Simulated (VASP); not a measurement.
Crystal: Si3P4.

```
Si P
1.0
     4.31369    0.00000    0.00000
     0.00000    4.31369    0.00000
     0.00000    0.00000    6.71264
Si P
3 4
Direct
  0.00000 0.50000 0.00000
  0.50000 0.00000 0.00000
  0.00000 0.00000 0.00000
  0.00000 0.50000 0.68445
  0.50000 0.00000 0.68445
  0.00000 0.50000 0.31555
  0.50000 0.00000 0.31555
```

The cell was built by a generator and needn't be a form met in nature.

| Quantity | Value |
| --- | --- |
| Program | VASP 6.6.1 |
| Task | relaxation of cell and atoms |
| Functional | PBE |
| Potentials or basis | VASP PAW PBE potentials, release 64 (Si, P) |
| Cutoff | 520 eV |
| k mesh | 3 × 3 × 2 |
| Occupations | gaussian, width 0.15 eV |
| Spin | no spin polarisation |

At the start: pressure 13.3 GPa; volume 17.84 Å³/atom.

**Question.** How do energy, volume and symmetry change on relaxing?

**Answer.** Over 8 steps the energy falls by 150.7 meV/atom and the volume is 19.51 Å³/atom (+9.3 %); space group P4/mmm (No. 123, to 0.05 Å).

The path:
```tsv
step	energy change (eV)	largest force (eV/Å)	pressure (GPa)	volume (Å³)
1	0.0000	2.3428	13.31	124.91
2	-0.4139	0.4269	-6.35	153.06
3	-1.0508	0.0375	-0.81	138.64
4	-1.0530	0.0879	-0.43	138.09
5	-1.0532	0.1189	-0.34	137.82
6	-1.0527	0.1402	-0.08	137.56
7	-1.0547	0.0958	0.16	136.96
8	-1.0551	0.0606	0.30	136.54
```

Final structure:
```
Si P
1.0
     4.36490    0.00000    0.00000
     0.00000    4.36490    0.00000
     0.00000    0.00000    7.16669
Si P
3 4
Cartesian
  0.0000 2.1825 0.0000
  2.1825 0.0000 0.0000
  0.0000 0.0000 0.0000
  4.3649 2.1825 4.8340
  2.1825 0.0000 4.8340
  0.0000 2.1825 2.3327
  2.1825 4.3649 2.3327
```

Caveat: the k mesh is coarse (spacing up to 0.49 Å⁻¹), so the values aren't converged.

Timing: the PBE cell relaxation behind this (7 atoms in its input) took 9.6 s of wall time on 4 MPI ranks of Intel Xeon 6975P-C (Granite Rapids). Launch command: `mpirun -np 4 vasp_std > vasp.out`. The host was shared, so the time is rough.
